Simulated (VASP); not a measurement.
# CuS (wurtzite type) (P6_3mc) in VASP: further runs

Runs on CuS (wurtzite type). Level: PBE. Tasks: single point, electric field gradients.

All numbers are computed with VASP 6.6.1; they aren't measurements. Logs are shortened: lines on timing, memory, paths and dates and some standing lists are left out, and cuts for length are marked.

### Step 1. The cell of the first run

The structure is hexagonal, space group P6_3mc (No. 186). Conventional cell: a = 3.618 Å, b = 3.618 Å, c = 6.247 Å, α = 90.00°, β = 90.00°, γ = 120.00°. Cu (site symmetry 3m) has 4 S at 2.25 to 2.26 Å within 3.0 Å. Within 3.0 Å of S (site symmetry 3m) lie 4 Cu at 2.25 to 2.26 Å.

### Step 2. Single point, PBE

Contents of POSCAR:

```
CuS
1.0
    3.6178118851      0.0000000000      0.0000000000
   -1.8089059426      3.1331169986      0.0000000000
    0.0000000000      0.0000000000      6.2466994801
Cu S
2 2
Direct
    0.3333333333      0.6666666667      0.0077162177
    0.6666666667      0.3333333333      0.5077162177
    0.3333333333      0.6666666667      0.3682837823
    0.6666666667      0.3333333333      0.8682837823
```

Contents of INCAR.step1:

```
SYSTEM = CuS
ALGO = Normal
EDIFF = 1E-6
ENCUT = 520
GGA = PE
ISIF = 2
ISMEAR = -1
LASPH = .True.
LCHARG = .True.
LMAXMIX = 4
LREAL = .False.
LWAVE = .False.
NBANDS = 25
NELM = 100
PREC = Accurate
SIGMA = 0.03
```

Contents of KPOINTS.step1:

```
k-points
0
Gamma
  10 10 6
  0 0 0
```

Contents of INCAR.step2:

```
SYSTEM = CuS
ALGO = Normal
EDIFF = 1E-6
ENCUT = 520
GGA = PE
ICHARG = 11
ISIF = 2
ISMEAR = -5
LASPH = .True.
LCHARG = .False.
LMAXMIX = 4
LORBIT = 10
LREAL = .False.
LWAVE = .False.
NBANDS = 25
NEDOS = 2001
NELM = 100
PREC = Accurate
SIGMA = 0.03
```

Contents of KPOINTS.step2:

```
k-points
0
Gamma
  15 15 9
  0 0 0
```

Potentials or basis: VASP PAW PBE potentials, release 64 (Cu, S).

Launch:

```
$ cat potpaw_PBE.64/Cu/POTCAR potpaw_PBE.64/S/POTCAR > POTCAR
$ cp INCAR.step1 INCAR
$ cp KPOINTS.step1 KPOINTS
$ mpirun -np 1 vasp_std > vasp.out
$ cp INCAR.step2 INCAR
$ cp KPOINTS.step2 KPOINTS
$ mpirun -np 1 vasp_std > vasp.out
```

OUTCAR:

```text
SYSTEM = CuS
   EDIFF = 1E-6
   ENCUT = 520
   GGA = PE
   ICHARG = 11
   ISIF = 2
   ISMEAR = -5
   LASPH = .True.
   LORBIT = 10
   LREAL = .False.
   NELM = 100
   PREC = Accurate

 ion  position               nearest neighbor table
   1  0.333  0.667  0.008-   3 2.25   4 2.26   4 2.26   4 2.26
   2  0.667  0.333  0.508-   4 2.25   3 2.26   3 2.26   3 2.26
   3  0.333  0.667  0.368-   1 2.25   2 2.26   2 2.26   2 2.26
   4  0.667  0.333  0.868-   2 2.25   1 2.26   1 2.26   1 2.26

  LATTYP: Found a hexagonal cell.
 ALAT       =     3.6178118851
 C/A-ratio  =     1.7266512684

  Lattice vectors:

 A1 = (   3.6178118851,   0.0000000000,   0.0000000000)
 A2 = (  -1.8089059426,   3.1331169986,   0.0000000000)
 A3 = (   0.0000000000,   0.0000000000,   6.2466994801)

Analysis of symmetry for initial positions (statically):
=====================================================================
 Subroutine PRICEL returns:
 Original cell was already a primitive cell.

 Routine SETGRP: Setting up the symmetry group for a
 hexagonal supercell.

 Subroutine GETGRP returns: Found 12 space group operations
 (whereof  6 operations were pure point group operations)
 out of a pool of 24 trial point group operations.

The static configuration has the point symmetry C_3v.
 The point group associated with its full space group is C_6v.

Analysis of symmetry for dynamics (positions and initial velocities):
=====================================================================
 Subroutine PRICEL returns:
 Original cell was already a primitive cell.

 Routine SETGRP: Setting up the symmetry group for a
 hexagonal supercell.

 Subroutine GETGRP returns: Found 12 space group operations
 (whereof  6 operations were pure point group operations)
 out of a pool of 24 trial point group operations.

The dynamic configuration has the point symmetry C_3v.
 The point group associated with its full space group is C_6v.

 Subroutine INISYM returns: Found 12 space group operations
 (whereof  6 operations are pure point group operations),
 and found     1 'primitive' translations

----------------------------------------------------------------------------------------

                                     Primitive cell

  volume of cell :      70.8065

  direct lattice vectors                    reciprocal lattice vectors
     3.617811885  0.000000000  0.000000000     0.276410171  0.159585486  0.000000000
    -1.808905943  3.133116999  0.000000000     0.000000000  0.319170973  0.000000000
[... 96 lines left out ...]
   NFREE  =      0    steps in history (QN), initial steepest desc. (CG)
   ISIF   =      2    stress and relaxation
   ISYM   =      2    0-nonsym 1-usesym 2-fastsym
   POTIM  = 0.5000    time-step for ionic-motion
   TEBEG  =    0.0;   TEEND  =   0.0 temperature during run
   PSTRESS=    0.0 pullay stress
   NELECT =      34.0000    total number of electrons
   NUPDOWN=      -1.0000    fix difference up-down
   EMIN   =  10.00;   EMAX   =-10.00  energy-range for DOS
   EFERMI =   0.00;   METHOD = LEGACY
   ISMEAR =    -5;   SIGMA  =   0.03  broadening in eV -4-tet -1-fermi 0-gaus
   EFERMI_NEDOS =   21; number of points for ismear=-14 and -15
   IALGO  =     38    algorithm
   IMIX   =      4    mixing-type and parameters
     AMIX     =   0.40;   BMIX     =  1.00
     AMIX_MAG =   1.60;   BMIX_MAG =  1.00
  volume/ion in A,a.u.               =      17.70       119.46
  Fermi-wavevector in a.u.,A,eV,Ry     =   1.281967  2.422566 22.360339  1.643439
  Thomas-Fermi vector in A             =   2.414306
   LORBIT       =     10    0 simple, 1 ext, 2 COOP (PROOUT), +10 PAW based schemes
   GGA     = PE    functional components
   LHFCALC =     F    Hartree Fock is set to
   AEXX    =    0.0000 exact exchange contribution
   IVDW    =     0    specifies the selected vdW correction
   LEPSILON=     F    determine dielectric tensor
   LRPA    =     F    only Hartree local field effects (RPA)
 non-spin polarized calculation
 Fermi weights with tetrahedron method with Bloechl corrections
  energy-cutoff  :      520.00
  volume of cell :       70.81
 maximum number of plane-waves:      1931
 NGX is ok and might be reduce to    28

 number of electron      34.0000013 magnetization

 Free energy of the ion-electron system (eV)
  ---------------------------------------------------
  ext. energy  EPLUGINS =         0.00000000
  ---------------------------------------------------
  free energy    TOTEN  =       -16.38226201 eV

  energy without entropy =      -16.38226201  energy(sigma->0) =      -16.38226201

 E-fermi :   4.2587     XC(G=0): -10.1395

 val. band max:        4.3169327663   @ k =   0.1333  -0.0000   0.2222
 cond. band min:       4.2367221439   @ k =   0.1333   0.1333   0.3333
 fundamental gap:     -0.0802106224
 Fermi energy:         4.2586983024

 k-point     1 :       0.0000    0.0000    0.0000
  band No.  band energies     occupation
      1      -9.4222      2.00000
      2      -8.4735      2.00000
      3      -1.2808      2.00000
      4       0.0956      2.00000
      5       0.3148      2.00000
      6       0.3148      2.00000
[... 661 lines left out ...]
     24      13.6062      0.00000
     25      14.0978      0.00000

 [... further k-points ...]
[... 5 lines left out ...]
  --------------------------------------------------------------------------------------
  -------------------------------------------------------------------------------------
  Total        0.0849848      0.0849848      0.0232827     -0.0000000      0.0000000      0.0000000
  in kB        1.9229977      1.9229977      0.5268291     -0.0000000      0.0000000      0.0000000
  external PRESSURE =       1.4576082 kB  Pullay stress =       0.0000000 kB

 VOLUME and BASIS-vectors are now :
 -----------------------------------------------------------------------------
  energy-cutoff  :      520.00
  volume of cell :       70.81
      direct lattice vectors                 reciprocal lattice vectors
     3.617811885  0.000000000  0.000000000     0.276410171  0.159585486  0.000000000
    -1.808905943  3.133116999  0.000000000     0.000000000  0.319170973  0.000000000
     0.000000000  0.000000000  6.246699480     0.000000000  0.000000000  0.160084538

 POSITION                                       TOTAL-FORCE (eV/Angst)
 -----------------------------------------------------------------------------------
     -0.00000      2.08874      0.04820        -0.000000      0.000000      0.005359
      1.80891      1.04437      3.17155        -0.000000      0.000000      0.005359
     -0.00000      2.08874      2.30056         0.000000      0.000000     -0.005359
      1.80891      1.04437      5.42391        -0.000000      0.000000     -0.005359
 -----------------------------------------------------------------------------------
    total drift:                               -0.000001     -0.000001      0.000746

  FREE ENERGIE OF THE ION-ELECTRON SYSTEM (eV)
  ---------------------------------------------------
  free  energy   TOTEN  =       -16.3822620127 eV

  energy  without entropy=      -16.3822620127  energy(sigma->0) =      -16.38226201

 total charge

# of ion       s       p       d       tot
------------------------------------------
    1        0.424   0.422   9.131   9.977
    2        0.424   0.422   9.131   9.977
    3        1.334   2.346   0.000   3.680
    4        1.334   2.346   0.000   3.680
--------------------------------------------------
tot          3.516   5.535  18.262  27.313
```

Run time: 4.4 min. Hardware: 1 thread of Intel Xeon Platinum 8259CL at 2.50GHz (Skylake/Cascade Lake), shared host; peak memory 0.33 GiB.

Results:

- Valence electrons inside the program's atomic spheres: Cu 9.98; S 3.68

### Step 3. Electric field gradients, PBE

Contents of INCAR:

```
ALGO = Normal
EDIFF = 1E-8
ENCUT = 520
GGA = PE
ISIF = 2
ISMEAR = -1
LASPH = T
LCHARG = F
LEFG = T
LREAL = F
LWAVE = F
NBANDS = 25
NELM = 100
PREC = Accurate
SIGMA = 0.03
```

Contents of KPOINTS:

```
k-points
0
Gamma
  10 10 6
```

POSCAR is that of step 2.

Potentials or basis: VASP PAW PBE potentials, release 64 (Cu, S).

Launch:

```
$ cat potpaw_PBE.64/Cu/POTCAR potpaw_PBE.64/S/POTCAR > POTCAR
$ mpirun -np 1 vasp_std > vasp.out
```

OUTCAR:

```text
EDIFF = 1E-8
   ENCUT = 520
   GGA = PE
   ISIF = 2
   ISMEAR = -1
   LASPH = T
   LREAL = F
   NELM = 100
   PREC = Accurate

 ion  position               nearest neighbor table
   1  0.333  0.667  0.008-   3 2.25   4 2.26   4 2.26   4 2.26
   2  0.667  0.333  0.508-   4 2.25   3 2.26   3 2.26   3 2.26
   3  0.333  0.667  0.368-   1 2.25   2 2.26   2 2.26   2 2.26
   4  0.667  0.333  0.868-   2 2.25   1 2.26   1 2.26   1 2.26

  LATTYP: Found a hexagonal cell.
 ALAT       =     3.6178118851
 C/A-ratio  =     1.7266512684

  Lattice vectors:
[... 902 lines left out ...]
 ion       V_xx      V_yy      V_zz      V_xy      V_xz      V_yz
---------------------------------------------------------------------
   1      11.073    11.072   -22.145    -0.000    -0.000     0.000
   2      11.073    11.072   -22.145    -0.000     0.000    -0.000
   3      14.959    14.960   -29.919     0.000     0.000    -0.000
   4      14.959    14.960   -29.919     0.000    -0.000     0.000
---------------------------------------------------------------------

 Electric field gradients after diagonalization (V/A^2)
 (convention: |V_zz| > |V_xx| > |V_yy|)
----------------------------------------------------------------------
 ion       V_xx      V_yy      V_zz     asymmetry (V_yy - V_xx)/ V_zz
----------------------------------------------------------------------
   1      11.073    11.072   -22.145       0.000
   2      11.073    11.072   -22.145       0.000
   3      14.960    14.959   -29.919       0.000
   4      14.960    14.959   -29.919       0.000
----------------------------------------------------------------------

           NMR quadrupolar parameters

 Cq : quadrupolar parameter    Cq=e*Q*V_zz/h
 eta: asymmetry parameters     (V_yy - V_xx)/ V_zz
 Q  : nuclear electric quadrupole moment in mb (millibarn)
----------------------------------------------------------------------
 ion       Cq(MHz)       eta       Q (mb)
----------------------------------------------------------------------
   1      -0.054       0.000       1.000
   2      -0.054       0.000       1.000
   3      -0.072       0.000       1.000
   4      -0.072       0.000       1.000
----------------------------------------------------------------------
```

stdout:

```text
POSCAR found type information on POSCAR CuS
 POSCAR found :  2 types and       4 ions
 scaLAPACK will be used
 LDA part: xc-table for (Slater+PW92), standard interpolation
 POSCAR, INCAR and KPOINTS ok, starting setup
 FFT: planning ... GRIDC
 FFT: planning ... GRID_SOFT
 FFT: planning ... GRID
 WAVECAR not read
 entering main loop
ion   1

ion   2

ion   3

ion   4
```

Wall time 2.3 min (1 thread of Intel Xeon Platinum 8259CL at 2.50GHz (Skylake/Cascade Lake), shared host); peak memory 0.23 GiB.

Results:

| Item | Value |
| --- | --- |
| Free energy | -16.3871 eV |
| Pressure | 0.2 GPa |
| Band gap on the k mesh | zero (bands 17 and 18 overlap by 2.02 eV) |
| Largest electric field gradient by atom | Cu -22.1; S -29.9 V/Å² |

Stress tensor (GPa, compression positive):
```
0.19 0.00 0.00
0.00 0.19 0.00
0.00 0.00 0.30
```

Electric field gradients, principal values (V/Å²):
| atom | least | middle | greatest (by size) |
| --- | --- | --- | --- |
| 1 Cu | 11.072 | 11.073 | -22.145 |
| 2 Cu | 11.072 | 11.073 | -22.145 |
| 3 S | 14.959 | 14.960 | -29.919 |
| 4 S | 14.959 | 14.960 | -29.919 |

Caveat: without QUAD_EFG the Cq values of the log hold for a quadrupole moment of 1 mb, not for the nuclei. With open d or f shells a metallic result of PBE can be an artefact of self-interaction; +U or a hybrid may open a gap.

### Step 4. Electric field gradients, PBE

Contents of INCAR:

```
SYSTEM = CuS
ALGO     = Normal         ! electronic algorithm
EDIFF    = 1E-8           ! SCF threshold, eV
ENCUT    = 520            ! plane-wave cutoff, eV
GGA      = PE             ! functional
ISIF     = 2              ! what is computed and relaxed
ISMEAR   = -1             ! smearing method
LASPH    = .True.         ! aspherical terms in the spheres
LCHARG   = .False.        ! write CHGCAR
LEFG     = .True.       
LREAL    = .False.        ! projectors in reciprocal space
LWAVE    = .False.        ! write WAVECAR
NBANDS   = 25             ! bands
NELM     = 100            ! most SCF steps
PREC     = Accurate       ! precision mode
SIGMA    = 0.03           ! smearing width, eV
```

Contents of KPOINTS:

```
k-points
0
Gamma
  10 10 6
  0 0 0
```

POSCAR is that of step 3.

Potentials or basis: VASP PAW PBE potentials, release 64 (Cu, S).

Launch:

```
$ cat potpaw_PBE.64/Cu/POTCAR potpaw_PBE.64/S/POTCAR > POTCAR
$ mpirun -np 1 vasp_std > vasp.out
```

OUTCAR:

```text
SYSTEM = CuS
   EDIFF = 1E-8
   ENCUT = 520
   GGA = PE
   ISIF = 2
   ISMEAR = -1
   LASPH = .True.
   LREAL = .False.
   NELM = 100
   PREC = Accurate

 ion  position               nearest neighbor table
   1  0.333  0.667  0.008-   3 2.25   4 2.26   4 2.26   4 2.26
   2  0.667  0.333  0.508-   4 2.25   3 2.26   3 2.26   3 2.26
   3  0.333  0.667  0.368-   1 2.25   2 2.26   2 2.26   2 2.26
   4  0.667  0.333  0.868-   2 2.25   1 2.26   1 2.26   1 2.26

  LATTYP: Found a hexagonal cell.
 ALAT       =     3.6178118851
 C/A-ratio  =     1.7266512684

  Lattice vectors:

 A1 = (   3.6178118851,   0.0000000000,   0.0000000000)
 A2 = (  -1.8089059426,   3.1331169986,   0.0000000000)
 A3 = (   0.0000000000,   0.0000000000,   6.2466994801)

Analysis of symmetry for initial positions (statically):
=====================================================================
 Subroutine PRICEL returns:
 Original cell was already a primitive cell.

 Routine SETGRP: Setting up the symmetry group for a
 hexagonal supercell.

 Subroutine GETGRP returns: Found 12 space group operations
 (whereof  6 operations were pure point group operations)
 out of a pool of 24 trial point group operations.

The static configuration has the point symmetry C_3v.
 The point group associated with its full space group is C_6v.

Analysis of symmetry for dynamics (positions and initial velocities):
=====================================================================
 Subroutine PRICEL returns:
 Original cell was already a primitive cell.

 Routine SETGRP: Setting up the symmetry group for a
 hexagonal supercell.

 Subroutine GETGRP returns: Found 12 space group operations
[... 170 lines left out ...]
      6       0.3148      2.00000
[... 661 lines left out ...]
     24      13.5596      0.00000
     25      14.5280      0.00000

 [... further k-points ...]
[... 5 lines left out ...]
  --------------------------------------------------------------------------------------
  -------------------------------------------------------------------------------------
  Total        0.0847947      0.0847947      0.1343552     -0.0000000      0.0000000      0.0000000
  in kB        1.9186956      1.9186956      3.0401285     -0.0000000      0.0000000      0.0000000
  external PRESSURE =       2.2925066 kB  Pullay stress =       0.0000000 kB

 VOLUME and BASIS-vectors are now :
 -----------------------------------------------------------------------------
  energy-cutoff  :      520.00
  volume of cell :       70.81
      direct lattice vectors                 reciprocal lattice vectors
     3.617811885  0.000000000  0.000000000     0.276410171  0.159585486  0.000000000
    -1.808905943  3.133116999  0.000000000     0.000000000  0.319170973  0.000000000
     0.000000000  0.000000000  6.246699480     0.000000000  0.000000000  0.160084538

 POSITION                                       TOTAL-FORCE (eV/Angst)
 -----------------------------------------------------------------------------------
     -0.00000      2.08874      0.04820         0.000000     -0.000000      0.000478
      1.80891      1.04437      3.17155        -0.000000      0.000000      0.000478
     -0.00000      2.08874      2.30056        -0.000000     -0.000000     -0.000478
      1.80891      1.04437      5.42391         0.000000      0.000000     -0.000478
 -----------------------------------------------------------------------------------
    total drift:                               -0.000001     -0.000001     -0.000692

  FREE ENERGIE OF THE ION-ELECTRON SYSTEM (eV)
  ---------------------------------------------------
  free  energy   TOTEN  =       -16.3870556827 eV

  energy  without entropy=      -16.3769096038  energy(sigma->0) =      -16.38198264

 Electric field gradients (V/A^2)
---------------------------------------------------------------------
 ion       V_xx      V_yy      V_zz      V_xy      V_xz      V_yz
---------------------------------------------------------------------
   1      11.073    11.072   -22.145    -0.000    -0.000     0.000
   2      11.073    11.072   -22.145    -0.000     0.000    -0.000
   3      14.959    14.960   -29.919     0.000     0.000    -0.000
   4      14.959    14.960   -29.919     0.000    -0.000     0.000
---------------------------------------------------------------------

 Electric field gradients after diagonalization (V/A^2)
 (convention: |V_zz| > |V_xx| > |V_yy|)
----------------------------------------------------------------------
 ion       V_xx      V_yy      V_zz     asymmetry (V_yy - V_xx)/ V_zz
----------------------------------------------------------------------
   1      11.073    11.072   -22.145       0.000
   2      11.073    11.072   -22.145       0.000
   3      14.960    14.959   -29.919       0.000
   4      14.960    14.959   -29.919       0.000
----------------------------------------------------------------------

           NMR quadrupolar parameters

 Cq : quadrupolar parameter    Cq=e*Q*V_zz/h
 eta: asymmetry parameters     (V_yy - V_xx)/ V_zz
 Q  : nuclear electric quadrupole moment in mb (millibarn)
----------------------------------------------------------------------
 ion       Cq(MHz)       eta       Q (mb)
----------------------------------------------------------------------
   1      -0.054       0.000       1.000
   2      -0.054       0.000       1.000
   3      -0.072       0.000       1.000
   4      -0.072       0.000       1.000
----------------------------------------------------------------------
```

stdout:

```text
POSCAR found type information on POSCAR CuS
 POSCAR found :  2 types and       4 ions
 scaLAPACK will be used
 LDA part: xc-table for (Slater+PW92), standard interpolation
 POSCAR, INCAR and KPOINTS ok, starting setup
 FFT: planning ... GRIDC
 FFT: planning ... GRID_SOFT
 FFT: planning ... GRID
 WAVECAR not read
 entering main loop
ion   1

ion   2

ion   3

ion   4
```

It took 2.5 min on 1 thread of Intel Xeon Platinum 8259CL at 2.50GHz (Skylake/Cascade Lake), shared host; peak memory 0.23 GiB.

Results:

* Free energy: -16.3871 eV
* Pressure: 0.2 GPa
* Band gap on the k mesh: zero (bands 17 and 18 overlap by 2.02 eV)
* Largest electric field gradient by atom: Cu -22.1; S -29.9 V/Å²

Stress tensor (GPa, compression positive):
```
0.19 0.00 0.00
0.00 0.19 0.00
0.00 0.00 0.30
```

Electric field gradients, principal values (V/Å²):
```
atom   least  middle  greatest (by size)
1 Cu  11.072  11.073             -22.145
2 Cu  11.072  11.073             -22.145
 3 S  14.959  14.960             -29.919
 4 S  14.959  14.960             -29.919
```

Caveat: without QUAD_EFG the Cq values of the log hold for a quadrupole moment of 1 mb, not for the nuclei.
